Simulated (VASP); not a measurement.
# CsNbCl2 (P4/mmm) in VASP: further runs, part 2 of 2

VASP 6.6.1.

## Step 5: Single point, PBE (species swapped into the Er2GaCu type (P4/mmm, No. 123))

INCAR

```
SYSTEM = CsNbCl2
PREC = Accurate
ENCUT = 520
EDIFF = 1E-7
ISMEAR = 0
SIGMA = 0.1
LREAL = .FALSE.
LASPH = .TRUE.
NELM = 100
ALGO = Fast
ISIF = 2
LWAVE = .FALSE.
LCHARG = .FALSE.
GGA = PE
NBANDS = 26
```

KPOINTS

```
Automatic mesh
0
G
  6 6 2
  0 0 0
```

POSCAR

```
CsNbCl2
1.0
    3.3308686763      0.0000000000      0.0000000000
    0.0000000000      3.3308686763      0.0000000000
    0.0000000000      0.0000000000      8.4864917374
Cs Nb Cl
1 1 2
Direct
    0.5000000000      0.5000000000      0.5000000000
    0.5000000000      0.5000000000      0.0000000000
    0.0000000000      0.0000000000      0.8246140037
    0.0000000000      0.0000000000      0.1753859963
```

Potentials or basis: VASP PAW PBE potentials, release 64 (Cs_sv, Nb_sv, Cl).

Command:

```sh
cat potpaw_PBE.64/Cs_sv/POTCAR potpaw_PBE.64/Nb_sv/POTCAR potpaw_PBE.64/Cl/POTCAR > POTCAR
mpirun -np 1 vasp_std > vasp.out
```

OUTCAR:

```text
SYSTEM = CsNbCl2
   PREC = Accurate
   ENCUT = 520
   EDIFF = 1E-7
   ISMEAR = 0
   LREAL = .FALSE.
   LASPH = .TRUE.
   NELM = 100
   ISIF = 2
   GGA = PE

 ion  position               nearest neighbor table
   1  0.500  0.500  0.500-
   2  0.500  0.500  0.000-   3 2.79   4 2.79   3 2.79   4 2.79   3 2.79   4 2.79   3 2.79   4 2.79

   3  0.000  0.000  0.825-   2 2.79   2 2.79   2 2.79   2 2.79
   4  0.000  0.000  0.175-   2 2.79   2 2.79   2 2.79   2 2.79

  LATTYP: Found a simple tetragonal cell.
 ALAT       =     3.3308686763
 C/A-ratio  =     2.5478313804

  Lattice vectors:

 A1 = (   3.3308686763,   0.0000000000,   0.0000000000)
 A2 = (   0.0000000000,   3.3308686763,   0.0000000000)
 A3 = (   0.0000000000,   0.0000000000,   8.4864917374)

Analysis of symmetry for initial positions (statically):
=====================================================================
 Subroutine PRICEL returns:
 Original cell was already a primitive cell.

 Routine SETGRP: Setting up the symmetry group for a
 simple tetragonal supercell.

 Subroutine GETGRP returns: Found 16 space group operations
 (whereof 16 operations were pure point group operations)
 out of a pool of 16 trial point group operations.

The static configuration has the point symmetry D_4h.

Analysis of symmetry for dynamics (positions and initial velocities):
=====================================================================
 Subroutine PRICEL returns:
 Original cell was already a primitive cell.

 Routine SETGRP: Setting up the symmetry group for a
 simple tetragonal supercell.

 Subroutine GETGRP returns: Found 16 space group operations
 (whereof 16 operations were pure point group operations)
 out of a pool of 16 trial point group operations.

The dynamic configuration has the point symmetry D_4h.

 Subroutine INISYM returns: Found 16 space group operations
 (whereof 16 operations are pure point group operations),
 and found     1 'primitive' translations

----------------------------------------------------------------------------------------

                                     Primitive cell

  volume of cell :      94.1550

  direct lattice vectors                    reciprocal lattice vectors
     3.330868676  0.000000000  0.000000000     0.300221983  0.000000000  0.000000000
     0.000000000  3.330868676  0.000000000     0.000000000  0.300221983  0.000000000
     0.000000000  0.000000000  8.486491737     0.000000000  0.000000000  0.117834322

  length of vectors
     3.330868676  3.330868676  8.486491737     0.300221983  0.300221983  0.117834322

  position of ions in fractional coordinates (direct lattice)
     0.500000000  0.500000000  0.500000000
     0.500000000  0.500000000  0.000000000
     0.000000000  0.000000000  0.824614004
     0.000000000  0.000000000  0.175385996

  ion indices of the primitive-cell ions
   primitive index   ion index
                 1           1
                 2           2
                 3           3
                 4           4

----------------------------------------------------------------------------------------

 KPOINTS: Automatic mesh

Automatic generation of k-mesh.
 Grid dimensions read from file:
 generate k-points for:    6    6    2

 Generating k-lattice:

  Cartesian coordinates                     Fractional coordinates (reciprocal lattice)
     0.050036997  0.000000000  0.000000000     0.166666667  0.000000000  0.000000000
     0.000000000  0.050036997  0.000000000     0.000000000  0.166666667  0.000000000
     0.000000000  0.000000000  0.058917161     0.000000000  0.000000000  0.500000000

  Length of vectors
     0.050036997  0.050036997  0.058917161

  Shift w.r.t. Gamma in fractional coordinates (k-lattice)
     0.000000000  0.000000000  0.000000000

 Subroutine IBZKPT returns following result:
 ===========================================

 Found     20 irreducible k-points:

 Following reciprocal coordinates:
            Coordinates               Weight
  0.000000  0.000000  0.000000      1.000000
  0.166667  0.000000  0.000000      4.000000
  0.333333  0.000000  0.000000      4.000000
  0.500000  0.000000  0.000000      2.000000
  0.166667  0.166667  0.000000      4.000000
  0.333333  0.166667  0.000000      8.000000
[... 12 lines left out ...]
  0.500000  0.333333  0.500000      4.000000
  0.500000  0.500000  0.500000      1.000000
   k-points           NKPTS =     20   k-points in BZ     NKDIM =     20   number of bands    NBANDS=     26
   number of dos      NEDOS =    301   number of ions     NIONS =      4
   total plane-waves  NPLWV =  50176
   dimension x,y,z NGX =    28 NGY =   28 NGZ =   64
   dimension x,y,z NGXF=    56 NGYF=   56 NGZF=  128
   ions per type =               1   1   2
   NGX,Y,Z   is equivalent  to a cutoff of  13.97, 13.97, 12.54 a.u.
   NGXF,Y,Z  is equivalent  to a cutoff of  27.95, 27.95, 25.07 a.u.
 SYSTEM =  CsNbCl2
   PREC   = accura    normal or accurate (medium, high low for compatibility)
   ISTART =      0    job   : 0-new  1-cont  2-samecut
   ICHARG =      2    charge: 1-file 2-atom 10-const
   ISPIN  =      1    spin polarized calculation?
   LNONCOLLINEAR =      F non collinear calculations
   LSORBIT =      F    spin-orbit coupling
   LASPH  =      T    aspherical Exc in radial PAW
   ENCUT  =  520.0 eV  38.22 Ry    6.18 a.u.   6.19  6.19 15.78*2*pi/ulx,y,z
   NELM   =    100;   NELMIN=  2; NELMDL= -5     # of ELM steps
   EDIFF  = 0.1E-06   stopping-criterion for ELM
   LREAL  =      F    real-space projection
   EDIFFG = 0.1E-05   stopping-criterion for IOM
   NSW    =      0    number of steps for IOM
   IBRION =     -1    ionic relax: 0-MD 1-quasi-New 2-CG
   NFREE  =      0    steps in history (QN), initial steepest desc. (CG)
   ISIF   =      2    stress and relaxation
   ISYM   =      2    0-nonsym 1-usesym 2-fastsym
   POTIM  = 0.5000    time-step for ionic-motion
   TEBEG  =    0.0;   TEEND  =   0.0 temperature during run
   PSTRESS=    0.0 pullay stress
   NELECT =      36.0000    total number of electrons
   NUPDOWN=      -1.0000    fix difference up-down
   EMIN   =  10.00;   EMAX   =-10.00  energy-range for DOS
   EFERMI =   0.00;   METHOD = LEGACY
   ISMEAR =     0;   SIGMA  =   0.10  broadening in eV -4-tet -1-fermi 0-gaus
   EFERMI_NEDOS =   21; number of points for ismear=-14 and -15
   IALGO  =     68    algorithm
   IMIX   =      4    mixing-type and parameters
     AMIX     =   0.40;   BMIX     =  1.00
     AMIX_MAG =   1.60;   BMIX_MAG =  1.00
  volume/ion in A,a.u.               =      23.54       158.85
  Fermi-wavevector in a.u.,A,eV,Ry     =   1.188214  2.245399 19.209413  1.411852
  Thomas-Fermi vector in A             =   2.324348
   LORBIT       =      0    0 simple, 1 ext, 2 COOP (PROOUT), +10 PAW based schemes
   GGA     = PE    functional components
   LHFCALC =     F    Hartree Fock is set to
   AEXX    =    0.0000 exact exchange contribution
   IVDW    =     0    specifies the selected vdW correction
   LEPSILON=     F    determine dielectric tensor
   LRPA    =     F    only Hartree local field effects (RPA)
 non-spin polarized calculation
 RMM-DIIS sequential band-by-band and
 Gauss-broadening in eV      SIGMA  =   0.10
  energy-cutoff  :      520.00
  volume of cell :       94.15
 maximum number of plane-waves:      2556
 NGX is ok and might be reduce to    28
   NGX = 13   NGY = 13   NGZ = 31

 number of electron      36.0000008 magnetization

 Free energy of the ion-electron system (eV)
  ---------------------------------------------------
  ext. energy  EPLUGINS =         0.00000000
  ---------------------------------------------------
  free energy    TOTEN  =       -15.76421611 eV

  energy without entropy =      -15.72906736  energy(sigma->0) =      -15.74664173

 E-fermi :   7.7403     XC(G=0): -10.0883

 val. band max:        7.7388842424   @ k =   0.3333   0.0000   0.0000
 cond. band min:       7.7431386714   @ k =   0.3333   0.1667   0.0000
 fundamental gap:      0.0042544290
 Fermi energy:         7.7402893212

 k-point     1 :       0.0000    0.0000    0.0000
  band No.  band energies     occupation
      1     -48.3802      2.00000
      2     -24.4289      2.00000
      3     -24.4289      2.00000
      4     -24.3719      2.00000
      5     -17.1304      2.00000
      6     -11.1535      2.00000
[... 569 lines left out ...]
     25       9.6852      0.00000
     26      11.7547      0.00000

------------------------ aborting loop because EDIFF is reached ----------------------------------------

  FORCE on cell =-STRESS in cart. coord.  units (eV):
  Direction    XX          YY          ZZ          XY          YZ          ZX
  --------------------------------------------------------------------------------------
  -------------------------------------------------------------------------------------
  Total        0.0525833      0.0525833      0.0053713      0.0000000      0.0000000      0.0000000
  in kB        0.8947775      0.8947775      0.0914009      0.0000000      0.0000000      0.0000000
  external PRESSURE =       0.6269853 kB  Pullay stress =       0.0000000 kB

 VOLUME and BASIS-vectors are now :
 -----------------------------------------------------------------------------
  energy-cutoff  :      520.00
  volume of cell :       94.15
      direct lattice vectors                 reciprocal lattice vectors
     3.330868676  0.000000000  0.000000000     0.300221983  0.000000000  0.000000000
     0.000000000  3.330868676  0.000000000     0.000000000  0.300221983  0.000000000
     0.000000000  0.000000000  8.486491737     0.000000000  0.000000000  0.117834322

 POSITION                                       TOTAL-FORCE (eV/Angst)
 -----------------------------------------------------------------------------------
      1.66543      1.66543      4.24325         0.000000     -0.000000      0.000000
      1.66543      1.66543      0.00000         0.000000     -0.000000      0.000000
      0.00000      0.00000      6.99808        -0.000000     -0.000000      0.005987
      0.00000      0.00000      1.48841         0.000000      0.000000     -0.005987
 -----------------------------------------------------------------------------------
    total drift:                                0.000000      0.000000     -0.000000

  FREE ENERGIE OF THE ION-ELECTRON SYSTEM (eV)
  ---------------------------------------------------
  free  energy   TOTEN  =       -15.7642161053 eV

  energy  without entropy=      -15.7290673552  energy(sigma->0) =      -15.74664173
```

Wall time 54 s (1 thread of AMD EPYC 9R45 (Zen 5), shared host); peak memory 0.21 GiB.

Results:

- Free energy: -15.7642 eV
- Pressure: 0.1 GPa
- Largest force: 0.006 eV/Å
- Band gap on the k mesh: none (metal or under the smearing width)

Forces in eV/Å, atoms in the order of the input:
```
Cs   0.000  0.000  0.000
Nb   0.000  0.000  0.000
Cl   0.000  0.000  0.006
Cl   0.000  0.000 -0.006
```

Caveat: the k mesh is coarse (spacing up to 0.37 Å⁻¹), so the values aren't converged.

## Step 6: Relaxation of cell and atoms, PBE (species swapped into the Er2GaCu type (P4/mmm, No. 123))

INCAR

```
  PREC = Accurate
  ENCUT = 600
  EDIFF = 1E-7
  ISMEAR = 0
  SIGMA = 0.1
  LREAL = False
  LASPH = True
  NELM = 60
  ALGO = Fast
  ISIF = 3
  LWAVE = False
  LCHARG = False
  GGA = PE
  IBRION = 2
  NSW = 90
  EDIFFG = -0.04
```

KPOINTS

```
Automatic mesh
0
Gamma
  6 6 2
```

POSCAR

```
CsNbCl2
1.0
    3.3737652039      0.0000000000      0.0000000000
    0.0000000000      3.3737652039      0.0000000000
    0.0000000000      0.0000000000      8.2391268134
Cs Nb Cl
1 1 2
Direct
    0.5000000000      0.5000000000      0.5000000000
    0.5000000000      0.5000000000      0.0000000000
    0.0000000000      0.0000000000      0.8208897302
    0.0000000000      0.0000000000      0.1791102698
```

Potentials or basis: VASP PAW PBE potentials, release 64 (Cs_sv, Nb_sv, Cl).

Command:

```sh
cat potpaw_PBE.64/Cs_sv/POTCAR potpaw_PBE.64/Nb_sv/POTCAR potpaw_PBE.64/Cl/POTCAR > POTCAR
mpirun -np 1 vasp_std > vasp.out
```

OUTCAR:

```text
PREC = Accurate
   ENCUT = 600
   EDIFF = 1E-7
   ISMEAR = 0
   LREAL = False
   LASPH = True
   NELM = 60
   ISIF = 3
   GGA = PE
   IBRION = 2
   NSW = 90
   EDIFFG = -0.04

 ion  position               nearest neighbor table
   1  0.500  0.500  0.500-
   2  0.500  0.500  0.000-   3 2.81   4 2.81   3 2.81   4 2.81   3 2.81   4 2.81   3 2.81   4 2.81

   3  0.000  0.000  0.821-   2 2.81   2 2.81   2 2.81   2 2.81
   4  0.000  0.000  0.179-   2 2.81   2 2.81   2 2.81   2 2.81

  LATTYP: Found a simple tetragonal cell.
 ALAT       =     3.3737652039
 C/A-ratio  =     2.4421162456

  Lattice vectors:

 A1 = (   3.3737652039,   0.0000000000,   0.0000000000)
 A2 = (   0.0000000000,   3.3737652039,   0.0000000000)
 A3 = (   0.0000000000,   0.0000000000,   8.2391268134)

Analysis of symmetry for initial positions (statically):
=====================================================================
 Subroutine PRICEL returns:
 Original cell was already a primitive cell.

 Routine SETGRP: Setting up the symmetry group for a
 simple tetragonal supercell.

 Subroutine GETGRP returns: Found 16 space group operations
 (whereof 16 operations were pure point group operations)
 out of a pool of 16 trial point group operations.

The static configuration has the point symmetry D_4h.

Analysis of symmetry for dynamics (positions and initial velocities):
=====================================================================
 Subroutine PRICEL returns:
 Original cell was already a primitive cell.

 Routine SETGRP: Setting up the symmetry group for a
 simple tetragonal supercell.

 Subroutine GETGRP returns: Found 16 space group operations
 (whereof 16 operations were pure point group operations)
 out of a pool of 16 trial point group operations.

The dynamic configuration has the point symmetry D_4h.
[... 104 lines left out ...]
   ISIF   =      3    stress and relaxation
   ISYM   =      2    0-nonsym 1-usesym 2-fastsym
   POTIM  = 0.5000    time-step for ionic-motion
   TEBEG  =    0.0;   TEEND  =   0.0 temperature during run
   PSTRESS=    0.0 pullay stress
   NELECT =      36.0000    total number of electrons
   NUPDOWN=      -1.0000    fix difference up-down
   EMIN   =  10.00;   EMAX   =-10.00  energy-range for DOS
   EFERMI =   0.00;   METHOD = LEGACY
   ISMEAR =     0;   SIGMA  =   0.10  broadening in eV -4-tet -1-fermi 0-gaus
   EFERMI_NEDOS =   21; number of points for ismear=-14 and -15
   IALGO  =     68    algorithm
   IMIX   =      4    mixing-type and parameters
     AMIX     =   0.40;   BMIX     =  1.00
     AMIX_MAG =   1.60;   BMIX_MAG =  1.00
  volume/ion in A,a.u.               =      23.45       158.21
  Fermi-wavevector in a.u.,A,eV,Ry     =   1.189795  2.248386 19.260563  1.415611
  Thomas-Fermi vector in A             =   2.325894
   LORBIT       =      0    0 simple, 1 ext, 2 COOP (PROOUT), +10 PAW based schemes
   GGA     = PE    functional components
   LHFCALC =     F    Hartree Fock is set to
   AEXX    =    0.0000 exact exchange contribution
   IVDW    =     0    specifies the selected vdW correction
   LEPSILON=     F    determine dielectric tensor
   LRPA    =     F    only Hartree local field effects (RPA)
 conjugate gradient relaxation of ions
 non-spin polarized calculation
 RMM-DIIS sequential band-by-band and
 Gauss-broadening in eV      SIGMA  =   0.10
  energy-cutoff  :      600.00
  volume of cell :       93.78
 maximum number of plane-waves:      3164
 NGX is ok and might be reduce to    28
   NGX = 13   NGY = 13   NGZ = 33

--------------------------------------- Ionic step        1  -------------------------------------------

 number of electron      36.0000001 magnetization

 Free energy of the ion-electron system (eV)
  ---------------------------------------------------
  ext. energy  EPLUGINS =         0.00000000
  ---------------------------------------------------
  free energy    TOTEN  =       -15.74671446 eV

  energy without entropy =      -15.71319586  energy(sigma->0) =      -15.72995516

------------------------ aborting loop EDIFF was not reached (unconverged)  ----------------------------

  FORCE on cell =-STRESS in cart. coord.  units (eV):
  Direction    XX          YY          ZZ          XY          YZ          ZX
  --------------------------------------------------------------------------------------
  -------------------------------------------------------------------------------------
  Total       -0.4226885     -0.4226885      0.8395632      0.0000000     -0.0000000     -0.0000000
  in kB       -7.2213794     -7.2213794     14.3434328      0.0000000     -0.0000000     -0.0000000
  external PRESSURE =      -0.0331087 kB  Pullay stress =       0.0000000 kB
[... 253 lines left out ...]
--------------------------------------- Ionic step        8  -------------------------------------------

 number of electron      36.0000004 magnetization

 Free energy of the ion-electron system (eV)
  ---------------------------------------------------
  ext. energy  EPLUGINS =         0.00000000
  ---------------------------------------------------
  free energy    TOTEN  =       -15.76442325 eV

  energy without entropy =      -15.72909129  energy(sigma->0) =      -15.74675727

 E-fermi :   7.6932     XC(G=0): -10.0641

 val. band max:        7.6880247830   @ k =   0.3333   0.0000   0.0000
 cond. band min:       7.6950187998   @ k =   0.3333   0.1667   0.0000
 fundamental gap:      0.0069940168
 Fermi energy:         7.6931887613

 k-point     1 :       0.0000    0.0000    0.0000
  band No.  band energies     occupation
      1     -48.4265      2.00000
      2     -24.4774      2.00000
      3     -24.4774      2.00000
      4     -24.4149      2.00000
      5     -17.1733      2.00000
      6     -11.1787      2.00000
[... 520 lines left out ...]
  FREE ENERGIE OF THE ION-ELECTRON SYSTEM (eV)
  ---------------------------------------------------
  free  energy   TOTEN  =       -15.7644232526 eV

  energy  without entropy=      -15.7290912875  energy(sigma->0) =      -15.74675727

 reached required accuracy - stopping structural energy minimisation
```

Wall time 7.7 min (1 thread of AMD EPYC 9R45 (Zen 5), shared host); peak memory 0.23 GiB.

Results:

```
Free energy                            : -15.7644 eV
Relaxed volume                         : 23.65 Å³/atom
Relaxed cell                           : a = 3.337 Å, b = 3.337 Å, c = 8.496 Å, α = 90.00°, β = 90.00°, γ = 90.00°
Space group after relaxing (to 0.05 Å) : P4/mmm (No. 123)
Energy gained by relaxing              : 4.4 meV/atom
Ionic steps                            : 8
Pressure after relaxing                : -0.1 GPa
Largest force after relaxing           : 0.006 eV/Å
Band gap on the k mesh                 : none (metal or under the smearing width)
```

Forces on the atoms (eV/Å):
```
Cs   0.000  0.000  0.000
Nb   0.000  0.000  0.000
Cl   0.000  0.000 -0.006
Cl   0.000  0.000  0.006
```

Step by step:
```csv
step,energy change (eV),largest force (eV/Å),pressure (GPa),volume (Å³)
1,0.0000,0.0139,0.00,93.78
2,-0.0095,0.0943,-0.06,93.77
3,-0.0124,0.1421,-0.04,93.75
4,-0.0127,0.1625,-0.03,93.74
5,-0.0153,0.1049,0.11,93.68
6,-0.0168,0.0236,0.30,93.59
7,-0.0169,0.0052,0.34,93.57
8,-0.0177,0.0057,-0.12,94.60
```

Final structure:
```
Cs Nb Cl
1.0
     3.33684    0.00000    0.00000
     0.00000    3.33684    0.00000
     0.00000    0.00000    8.49596
Cs Nb Cl
1 1 2
Cartesian
  1.6684 1.6684 4.2480
  1.6684 1.6684 0.0000
  3.3368 0.0000 7.0089
  0.0000 0.0000 1.4871
```

Caveat: the k mesh is coarse (spacing up to 0.38 Å⁻¹), so the values aren't converged. The run has no spin-orbit coupling, so splittings on Cs are missing.

## Step 7: Summary

```csv
task,cell,k mesh,cutoff (eV),gap on the mesh (eV),pressure (GPa),relaxed volume (Å³/atom),largest force (eV/Å)
single point,"species swapped into the Er2GaCu type (P4/mmm, No. 123)",4 × 4 × 2,520,none,-5.2,-,0.74
relaxation of cell and atoms,"relaxed from: species swapped into the Er2GaCu type (P4/mmm, No. 123)",4 × 4 × 2,600,none,-0.1,23.62,0.01
single point,"species swapped into the Er2GaCu type (P4/mmm, No. 123)",6 × 6 × 2,520,none,0.1,-,0.01
relaxation of cell and atoms,"relaxed from: species swapped into the Er2GaCu type (P4/mmm, No. 123)",6 × 6 × 2,600,none,-0.1,23.65,0.01
```

Alike in all rows: level PBE; potentials or basis VASP PAW PBE potentials, release 64 (Cs_sv, Nb_sv, Cl); no spin polarisation; smearing gaussian 0.1 eV; the mesh is coarse, so values aren't converged.

Caveats: all runs use coarse meshes; the volume moved by over 15 % at a fixed basis, so the end points are rough (some runs).

Total energies depend on the potentials used, so only differences within one code and one set of settings carry meaning.
